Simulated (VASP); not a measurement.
VASP 6.6.1 run: InSb

INCAR

```
LASPH = .TRUE.
LWAVE = .FALSE.
LREAL = .FALSE.
ISIF = 2
NSW = 0
GGA = PE
EDIFF = 1E-7
ISMEAR = -1
IBRION = -1
SGIMA = 0.02
NELM = 65
LCHARG = .FALSE.
NBANDS = 16
PREC = Accurate
ENCUT = 520
```

KPOINTS

```
KPOINTS created by Atomic Simulation Environment
0
Gamma
6 6 6
0 0 0
```

POSCAR

```
In Sb
 1.0000000000000000
     0.0000000000000000    3.3874089927000002    3.2795130145000000
     3.3874089927000002    0.0000000000000000    3.2795130145000000
     3.3874089927000002    3.3874089927000002    0.0000000000000000
 In  Sb
   1   1
Cartesian
  0.0000000000000000  0.0000000000000000  0.0000000000000000
  1.6937044963499999  1.6937044963499999  1.6397565072500000
```

The recommended PBE PAW datasets give the neutral cell 18 valence electrons.

Command

```
mpirun -np 1 vasp_std
```

OSZICAR

```
N       E                     dE             d eps       ncg     rms          rms(c)
DAV:   1     0.111422329994E+03    0.11142E+03   -0.78236E+03   960   0.110E+03
DAV:   2     0.199047522272E+00   -0.11122E+03   -0.10735E+03  1096   0.269E+02
DAV:   3    -0.682466450504E+01   -0.70237E+01   -0.69962E+01  1192   0.714E+01
DAV:   4    -0.701605705260E+01   -0.19139E+00   -0.19135E+00  1184   0.140E+01
DAV:   5    -0.702828337649E+01   -0.12226E-01   -0.12226E-01  1496   0.291E+00    0.352E+00
DAV:   6    -0.694284982858E+01    0.85434E-01   -0.14665E-01  1384   0.535E+00    0.205E+00
DAV:   7    -0.693441324990E+01    0.84366E-02   -0.56042E-02  1272   0.205E+00    0.574E-01
DAV:   8    -0.693565382140E+01   -0.12406E-02   -0.66130E-03  1248   0.877E-01    0.193E-01
DAV:   9    -0.693632119799E+01   -0.66738E-03   -0.91054E-04  1208   0.265E-01    0.669E-02
DAV:  10    -0.693637148958E+01   -0.50292E-04   -0.46907E-05  1368   0.442E-02    0.289E-02
DAV:  11    -0.693641831545E+01   -0.46826E-04   -0.85918E-05  1136   0.551E-02    0.220E-02
DAV:  12    -0.693641936298E+01   -0.10475E-05   -0.12530E-06  1264   0.713E-03    0.840E-03
DAV:  13    -0.693642039024E+01   -0.10273E-05   -0.16975E-06  1152   0.796E-03    0.496E-03
DAV:  14    -0.693642004434E+01    0.34589E-06   -0.90559E-08  1072   0.181E-03    0.138E-03
DAV:  15    -0.693642005006E+01   -0.57194E-08   -0.21369E-08   792   0.102E-03
   1 F= -.69364201E+01 E0= -.69160168E+01  d E =-.408066E-01
```

From OUTCAR

```
k-points           NKPTS =     30   k-points in BZ     NKDIM =     30   number of bands    NBANDS=     16

   NELECT =      18.0000    total number of electrons

   dimension x,y,z NGX =    36 NGY =   36 NGZ =   36
   dimension x,y,z NGXF=    72 NGYF=   72 NGZF=   72

  energy-cutoff  :      520.00
  volume of cell :       75.26
      direct lattice vectors                 reciprocal lattice vectors
     0.000000000  3.387408993  3.279513014    -0.147605442  0.147605442  0.152461661
     3.387408993  0.000000000  3.279513014     0.147605442 -0.147605442  0.152461661
     3.387408993  3.387408993  0.000000000     0.147605442  0.147605442 -0.152461661

 k-points in reciprocal lattice and weights: KPOINTS created by Atomic Simulation Env
   0.00000000  0.00000000  0.00000000       0.005
   0.16666667  0.00000000  0.00000000       0.037
   0.33333333  0.00000000  0.00000000       0.037
   0.50000000  0.00000000  0.00000000       0.019
   0.16666667  0.16666667  0.00000000       0.009
   0.33333333  0.16666667  0.00000000       0.037
   0.50000000  0.16666667  0.00000000       0.037
  -0.33333333  0.16666667  0.00000000       0.037
   ...

 E-fermi :   4.2564

 k-point     1 :       0.0000    0.0000    0.0000
  band No.  band energies     occupation
      1     -10.3261      2.00000
      2     -10.3261      2.00000
      3     -10.3195      2.00000
      4     -10.2671      2.00000
      5     -10.2609      2.00000
      6      -6.0249      2.00000
      7       3.3338      1.98034
      8       4.0446      1.48501
      9       4.0446      1.48501
     10       4.1838      1.17940
     11       7.0128      0.00000
     12       7.0856      0.00000
     13       7.0856      0.00000
     14       9.7227      0.00000
     15      11.9478      0.00000
     16      12.3600      0.00000

 k-point     2 :       0.1667    0.0000    0.0000
  band No.  band energies     occupation
      1     -10.3321      2.00000
      2     -10.3224      2.00000
      3     -10.3177      2.00000
      4     -10.2674      2.00000
      5     -10.2608      2.00000
      6      -5.8126      2.00000
      7       1.6070      2.00000
      8       3.7512      1.85186
      9       3.8711      1.74567
     10       4.8111      0.11754
     11       7.4024      0.00000
     12       7.4701      0.00000
     13       7.6672      0.00000
     14      10.7594      0.00000
     15      11.2168      0.00000
     16      11.4515      0.00000

 k-point     3 :       0.3333    0.0000    0.0000
  band No.  band energies     occupation
      1     -10.3469      2.00000
      2     -10.3158      2.00000
      3     -10.3118      2.00000
      4     -10.2671      2.00000
      5     -10.2597      2.00000
      6      -5.2754      2.00000
      7      -0.2455      2.00000
      8       3.3158      1.98202
      9       3.4787      1.95986
     10       4.6043      0.29876
     11       7.8113      0.00000
     12       7.8954      0.00000
     13       9.5365      0.00000
     14      10.7639      0.00000
     15      11.6971      0.00000
     16      11.6996      0.00000

 ...

  Total       -0.5268921     -0.5268921     -0.1801204      0.0000000      0.0000000      0.0000000
  in kB      -11.2165073    -11.2165073     -3.8344120      0.0000000      0.0000000      0.0000000
  external PRESSURE =      -8.7558088 kB  Pullay stress =       0.0000000 kB

 POSITION                                       TOTAL-FORCE (eV/Angst)
 -----------------------------------------------------------------------------------
      0.00000      0.00000      0.00000         0.000000      0.000000     -0.000000
      1.69370      1.69370      1.63976        -0.000000     -0.000000      0.000000
 -----------------------------------------------------------------------------------
    total drift:                               -0.000000     -0.000000     -0.000001

  FREE ENERGIE OF THE ION-ELECTRON SYSTEM (eV)
  ---------------------------------------------------
  free  energy   TOTEN  =        -6.9364200501 eV

  energy  without entropy=       -6.8956134609  energy(sigma->0) =       -6.91601676
```

It converged. Results: gap between bands v and c on the k mesh 0.14 eV; least direct gap on the k mesh 0.14 eV; pressure -0.9 GPa. Band v is the last that the valence electrons fill when counted band by band, and c is the next.

One setting is odd (misspelt tag), but here it hardly changes the result.

On sound settings PBE gives a gap of 0.14 eV on its mesh and a pressure of -1.0 GPa for the intended cell. This run's energy (σ→0) differs from it by 3 meV an atom.

The run took about 42 s on one core of a shared host (Intel Xeon Platinum 8488C) and held 0.22 GiB at most.
